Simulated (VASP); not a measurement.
# InGaO (P4/mmm) in VASP: relaxation of cell and atoms with PBE

Aim: the relaxation of cell and atoms of InGaO with PBE.

All numbers are computed with VASP 6.6.1; they aren't measurements. Logs are shortened: lines on timing, memory, paths and dates and some standing lists are left out, and cuts for length are marked.

**1. The structure**

The structure is tetragonal, space group P4/mmm (No. 123). The conventional cell has a = 3.606 Å, b = 3.606 Å, c = 3.766 Å, α = 90.00°, β = 90.00°, γ = 90.00°. Around In (site symmetry 4/mmm) lie 2 O at 1.88 Å. Around Ga (site symmetry 4/mmm) lie 4 In at 2.55 Å. O (site symmetry 4/mmm) has 2 In at 1.88 Å as nearest neighbours.

The cell was built by a generator and needn't be a form met in nature.

**2. Relaxation of cell and atoms, PBE**

File INCAR:

```
PREC = Normal ; ENCUT = 520
EDIFF = 1E-4 ; ISMEAR = 0
SIGMA = 0.15 ; LREAL = F
LASPH = T ; NELM = 60
ALGO = Fast ; ISIF = 3
LWAVE = F ; LCHARG = F
GGA = PE ; IBRION = 2
NSW = 24 ; EDIFFG = -0.08
```

File KPOINTS:

```
regular mesh
0
Gamma
  4 4 4
```

File POSCAR:

```
InGaO
1.0
    3.6062881700      0.0000000000      0.0000000000
    0.0000000000      3.6062881700      0.0000000000
    0.0000000000      0.0000000000      3.7660216500
In Ga O
1 1 1
Direct
    0.5000000000      0.5000000000      0.0000000000
    0.0000000000      0.0000000000      0.0000000000
    0.5000000000      0.5000000000      0.5000000000
```

Potentials or basis: VASP PAW PBE potentials, release 64 (In_d, Ga_d, O).

Command:

```sh
> cat potpaw_PBE.64/In_d/POTCAR potpaw_PBE.64/Ga_d/POTCAR potpaw_PBE.64/O/POTCAR > POTCAR
> mpirun -np 1 vasp_std > vasp.out
```

OUTCAR:

```text
PREC = Normal
   ENCUT = 520
   EDIFF = 1E-4
   ISMEAR = 0
   LREAL = F
   LASPH = T
   NELM = 60
   ISIF = 3
   GGA = PE
   IBRION = 2
   NSW = 24
   EDIFFG = -0.08

 ion  position               nearest neighbor table
   1  0.500  0.500  0.000-   3 1.88   3 1.88   2 2.55   2 2.55   2 2.55   2 2.55
   2  0.000  0.000  0.000-   1 2.55   1 2.55   1 2.55   1 2.55
   3  0.500  0.500  0.500-   1 1.88   1 1.88

  LATTYP: Found a simple tetragonal cell.
 ALAT       =     3.6062881700
 C/A-ratio  =     1.0442930438

  Lattice vectors:

 A1 = (   3.6062881700,   0.0000000000,   0.0000000000)
 A2 = (   0.0000000000,   3.6062881700,   0.0000000000)
 A3 = (   0.0000000000,   0.0000000000,   3.7660216500)

Analysis of symmetry for initial positions (statically):
=====================================================================
 Subroutine PRICEL returns:
 Original cell was already a primitive cell.

 Routine SETGRP: Setting up the symmetry group for a
 simple tetragonal supercell.

 Subroutine GETGRP returns: Found 16 space group operations
 (whereof 16 operations were pure point group operations)
 out of a pool of 16 trial point group operations.

The static configuration has the point symmetry D_4h.

Analysis of symmetry for dynamics (positions and initial velocities):
=====================================================================
 Subroutine PRICEL returns:
 Original cell was already a primitive cell.

 Routine SETGRP: Setting up the symmetry group for a
 simple tetragonal supercell.

 Subroutine GETGRP returns: Found 16 space group operations
 (whereof 16 operations were pure point group operations)
 out of a pool of 16 trial point group operations.

The dynamic configuration has the point symmetry D_4h.

 Subroutine INISYM returns: Found 16 space group operations
 (whereof 16 operations are pure point group operations),
 and found     1 'primitive' translations

----------------------------------------------------------------------------------------

                                     Primitive cell

  volume of cell :      48.9783

  direct lattice vectors                    reciprocal lattice vectors
     3.606288170  0.000000000  0.000000000     0.277293426  0.000000000  0.000000000
     0.000000000  3.606288170  0.000000000     0.000000000  0.277293426  0.000000000
     0.000000000  0.000000000  3.766021650     0.000000000  0.000000000  0.265532196

  length of vectors
     3.606288170  3.606288170  3.766021650     0.277293426  0.277293426  0.265532196

  position of ions in fractional coordinates (direct lattice)
     0.500000000  0.500000000  0.000000000
     0.000000000  0.000000000  0.000000000
     0.500000000  0.500000000  0.500000000

  ion indices of the primitive-cell ions
   primitive index   ion index
                 1           1
                 2           2
                 3           3

----------------------------------------------------------------------------------------

 KPOINTS: regular mesh

Automatic generation of k-mesh.
 Grid dimensions read from file:
 generate k-points for:    4    4    4

 Generating k-lattice:

  Cartesian coordinates                     Fractional coordinates (reciprocal lattice)
     0.069323356  0.000000000  0.000000000     0.250000000  0.000000000  0.000000000
     0.000000000  0.069323356  0.000000000     0.000000000  0.250000000  0.000000000
     0.000000000  0.000000000  0.066383049     0.000000000  0.000000000  0.250000000

  Length of vectors
     0.069323356  0.069323356  0.066383049

  Shift w.r.t. Gamma in fractional coordinates (k-lattice)
     0.000000000  0.000000000  0.000000000

 Subroutine IBZKPT returns following result:
 ===========================================

 Found     18 irreducible k-points:

 Following reciprocal coordinates:
            Coordinates               Weight
  0.000000  0.000000  0.000000      1.000000
  0.250000  0.000000  0.000000      4.000000
  0.500000  0.000000  0.000000      2.000000
  0.250000  0.250000  0.000000      4.000000
  0.500000  0.250000  0.000000      4.000000
  0.500000  0.500000  0.000000      1.000000
[... 10 lines left out ...]
  0.500000  0.250000  0.500000      4.000000
  0.500000  0.500000  0.500000      1.000000
   k-points           NKPTS =     18   k-points in BZ     NKDIM =     18   number of bands    NBANDS=     20
   number of dos      NEDOS =    301   number of ions     NIONS =      3
   total plane-waves  NPLWV =   9600
   dimension x,y,z NGX =    20 NGY =   20 NGZ =   24
   dimension x,y,z NGXF=    40 NGYF=   40 NGZF=   48
   ions per type =               1   1   1
   NGX,Y,Z   is equivalent  to a cutoff of   9.22,  9.22, 10.59 a.u.
   NGXF,Y,Z  is equivalent  to a cutoff of  18.44, 18.44, 21.19 a.u.
 SYSTEM =  unknown system
   PREC   = normal    normal or accurate (medium, high low for compatibility)
   ISTART =      0    job   : 0-new  1-cont  2-samecut
   ICHARG =      2    charge: 1-file 2-atom 10-const
   ISPIN  =      1    spin polarized calculation?
   LNONCOLLINEAR =      F non collinear calculations
   LSORBIT =      F    spin-orbit coupling
   LASPH  =      T    aspherical Exc in radial PAW
   ENCUT  =  520.0 eV  38.22 Ry    6.18 a.u.   6.71  6.71  7.00*2*pi/ulx,y,z
   NELM   =     60;   NELMIN=  2; NELMDL= -5     # of ELM steps
   EDIFF  = 0.1E-03   stopping-criterion for ELM
   LREAL  =      F    real-space projection
   EDIFFG = -.8E-01   stopping-criterion for IOM
   NSW    =     24    number of steps for IOM
   IBRION =      2    ionic relax: 0-MD 1-quasi-New 2-CG
   NFREE  =      1    steps in history (QN), initial steepest desc. (CG)
   ISIF   =      3    stress and relaxation
   ISYM   =      2    0-nonsym 1-usesym 2-fastsym
   POTIM  = 0.5000    time-step for ionic-motion
   TEBEG  =    0.0;   TEEND  =   0.0 temperature during run
   PSTRESS=    0.0 pullay stress
   NELECT =      32.0000    total number of electrons
   NUPDOWN=      -1.0000    fix difference up-down
   EMIN   =  10.00;   EMAX   =-10.00  energy-range for DOS
   EFERMI =   0.00;   METHOD = LEGACY
   ISMEAR =     0;   SIGMA  =   0.15  broadening in eV -4-tet -1-fermi 0-gaus
   EFERMI_NEDOS =   21; number of points for ismear=-14 and -15
   IALGO  =     68    algorithm
   IMIX   =      4    mixing-type and parameters
     AMIX     =   0.40;   BMIX     =  1.00
     AMIX_MAG =   1.60;   BMIX_MAG =  1.00
  volume/ion in A,a.u.               =      16.33       110.17
  Fermi-wavevector in a.u.,A,eV,Ry     =   1.420551  2.684453 27.456096  2.017966
  Thomas-Fermi vector in A             =   2.541455
   LORBIT       =      0    0 simple, 1 ext, 2 COOP (PROOUT), +10 PAW based schemes
   GGA     = PE    functional components
   LHFCALC =     F    Hartree Fock is set to
   AEXX    =    0.0000 exact exchange contribution
   IVDW    =     0    specifies the selected vdW correction
   LEPSILON=     F    determine dielectric tensor
   LRPA    =     F    only Hartree local field effects (RPA)
 conjugate gradient relaxation of ions
 non-spin polarized calculation
 RMM-DIIS sequential band-by-band and
 Gauss-broadening in eV      SIGMA  =   0.15
  energy-cutoff  :      520.00
  volume of cell :       48.98
 maximum number of plane-waves:      1336
   NGX = 13   NGY = 13   NGZ = 15

--------------------------------------- Ionic step        1  -------------------------------------------

 number of electron      32.0000038 magnetization

 Free energy of the ion-electron system (eV)
  ---------------------------------------------------
  ext. energy  EPLUGINS =         0.00000000
  ---------------------------------------------------
  free energy    TOTEN  =        -9.08810538 eV

  energy without entropy =       -9.06882156  energy(sigma->0) =       -9.07846347

 E-fermi :   6.8719     XC(G=0): -10.7143

 val. band max:        6.3286473783   @ k =   0.2500   0.2500   0.2500
 cond. band min:       6.9128087720   @ k =   0.2500   0.2500   0.0000
 fundamental gap:      0.5841613937
 Fermi energy:         6.8718894848

 k-point     1 :       0.0000    0.0000    0.0000
  band No.  band energies     occupation
      1     -13.3273      2.00000
      2      -9.3214      2.00000
      3      -9.0608      2.00000
      4      -8.9621      2.00000
      5      -8.7979      2.00000
      6      -8.7979      2.00000
[... 12 lines left out ...]
     19      10.5337      0.00000
     20      12.3619      0.00000
[... 559 lines left out ...]
 POSITION                                       TOTAL-FORCE (eV/Angst)
 -----------------------------------------------------------------------------------
      2.01167      2.01167      4.17331         0.000000     -0.000000      0.000000
      0.00000      0.00000     -0.00000        -0.000000      0.000000      0.000000
      2.01167      2.01167      2.08666        -0.000000      0.000000      0.000000
 -----------------------------------------------------------------------------------
    total drift:                               -0.000000      0.000000      0.000000

  FREE ENERGIE OF THE ION-ELECTRON SYSTEM (eV)
  ---------------------------------------------------
  free  energy   TOTEN  =       -10.7052474679 eV

  energy  without entropy=      -10.6909120959  energy(sigma->0) =      -10.69807978

--------------------------------------- Ionic step        6  -------------------------------------------

 number of electron      32.0000071 magnetization

 Free energy of the ion-electron system (eV)
  ---------------------------------------------------
  ext. energy  EPLUGINS =         0.00000000
  ---------------------------------------------------
  free energy    TOTEN  =       -10.70807608 eV

  energy without entropy =      -10.69374834  energy(sigma->0) =      -10.70091221

 E-fermi :   3.3986     XC(G=0):  -9.1268

 val. band max:        3.3834612560   @ k =   0.2500   0.2500   0.2500
 cond. band min:       3.6306292229   @ k =   0.5000   0.2500   0.5000
 fundamental gap:      0.2471679669
 Fermi energy:         3.3986370154

 k-point     1 :       0.0000    0.0000    0.0000
  band No.  band energies     occupation
      1     -14.4027      2.00000
      2     -11.8528      2.00000
      3     -11.8331      2.00000
      4     -11.7620      2.00000
      5     -11.7620      2.00000
      6     -11.7485      2.00000
[... 12 lines left out ...]
     19       6.3501      0.00000
     20       8.7947      0.00000
[... 411 lines left out ...]
 POSITION                                       TOTAL-FORCE (eV/Angst)
 -----------------------------------------------------------------------------------
      2.01852      2.01852      0.00000        -0.000000      0.000000      0.000000
      0.00000     -0.00000     -0.00000         0.000000     -0.000000      0.000000
      2.01852      2.01852      2.08193         0.000000     -0.000000      0.000000
 -----------------------------------------------------------------------------------
    total drift:                               -0.000000      0.000000     -0.000000

  FREE ENERGIE OF THE ION-ELECTRON SYSTEM (eV)
  ---------------------------------------------------
  free  energy   TOTEN  =       -10.7080760816 eV

  energy  without entropy=      -10.6937483381  energy(sigma->0) =      -10.70091221

 reached required accuracy - stopping structural energy minimisation
```

Wall time 45 s (1 thread of Intel Xeon Platinum 8259CL at 2.50GHz (Skylake/Cascade Lake), shared host); peak memory 0.14 GiB.

Results:

```yaml
Free_energy: -10.7081 eV
Relaxed_volume: 22.62 Å³/atom
Relaxed_cell: a = 4.037 Å, b = 4.037 Å, c = 4.164 Å, α = 90.00°, β = 90.00°, γ = 90.00°
Space_group_after_relaxing_to_0.05_Å: P4/mmm (No. 123)
Energy_gained_by_relaxing: 540.0 meV/atom
Ionic_steps: 6
Pressure_after_relaxing: 0.1 GPa
Band_gap_on_the_k_mesh: none (metal or under the smearing width)
```

Step by step:
| step | energy change (eV) | largest force (eV/Å) | pressure (GPa) | volume (Å³) |
| --- | --- | --- | --- | --- |
| 1 | 0.0000 | 0.0000 | 35.96 | 48.98 |
| 2 | -0.8009 | 0.0000 | -8.69 | 79.51 |
| 3 | -1.4642 | 0.0000 | 1.61 | 64.21 |
| 4 | -1.4645 | 0.0000 | 2.12 | 63.88 |
| 5 | -1.6171 | 0.0000 | 0.07 | 67.55 |
| 6 | -1.6200 | 0.0000 | 0.12 | 67.86 |

Final structure:
```
In Ga O
1.0
     4.03703    0.00000    0.00000
     0.00000    4.03703    0.00000
     0.00000    0.00000    4.16387
In Ga O
1 1 1
Direct
  0.50000 0.50000 0.00000
  0.00000 0.00000 0.00000
  0.50000 0.50000 0.50000
```

Levels at points of the mesh, in eV from the Fermi level:
```tsv
k point	band 12	band 13	band 14	band 15	band 16	band 17	band 18	band 19	band 20
(0.00, 0.00, 0.00)	-7.19	-4.32	-2.29	-2.29	1.74	1.76	1.76	2.95	5.40
(0.50, 0.00, 0.00)	-6.53	-4.17	-3.86	-2.00	-1.64	3.21	3.35	5.09	5.46
(0.50, 0.50, 0.00)	-4.62	-4.10	-3.68	-3.68	-1.25	-0.12	-0.12	4.00	9.05
(0.00, 0.00, 0.50)	-8.41	-2.40	-1.53	-1.53	-0.25	1.06	1.06	4.53	6.29
(0.50, 0.00, 0.50)	-6.59	-5.86	-2.39	-1.47	0.47	1.84	3.61	4.48	4.55
(0.50, 0.50, 0.50)	-5.56	-4.15	-2.01	-2.01	-1.96	-1.96	1.32	3.06	7.35
```

Caveat: the k mesh is coarse (spacing up to 0.44 Å⁻¹), so the values aren't converged; the volume moved by over 15 % at a fixed basis, so the end points are rough; the relaxation stopped at a loose force limit of 0.08 eV/Å, so its end isn't a converged minimum.
